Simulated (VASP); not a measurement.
```
Sb
1.0
    3.62672    -2.09295    -0.07176
    3.62672     2.09295    -0.07176
    2.48699     0.00000     3.36951
Sb
2
Direct
  0.25055   0.25055   0.25055
  0.74945   0.74945   0.74945
```

These are r2SCAN meta-GGA, VASP's PBE PAW potentials (set 64) (plane waves; VASP 6.6.1) values and carry that method's errors. Run with 500 eV cut-off, 11×11×11 Γ-centred mesh, first-order Methfessel-Paxton smearing of 0.10 eV, potentials Sb.

Energy and stress use the plane-wave basis of the starting cell.

Problem. The ions, cell shape and volume at an external pressure of 20.0 GPa are relaxed. Give the cell that the relaxation ends in.

Solution. 
```
Sb
1.0
    3.53339    -2.03922    -0.07000
    3.53339     2.03922    -0.07000
    2.42291     0.00000     3.28293
Sb
2
Cartesian
  2.37780   0.00000   0.78752
  7.11189   0.00000   2.35542
```
Space group Pm-3m (221), at a tolerance of 0.03 Å.

Problem. How do energy and volume change from the first to the last step?

Solution. The energy (σ→0) changes by +178.3 meV/atom and the volume by -7.5 %, in 4 ionic steps.

The cell is that of Sb's a7 structure, but compressed so far that it is almost exactly simple cubic from the start. This run relaxes it under an external pressure of 20 GPa, where real antimony takes an incommensurate host–guest structure that this two-atom cell can't show. Symmetry was kept, so distortions that lower it aren't found.
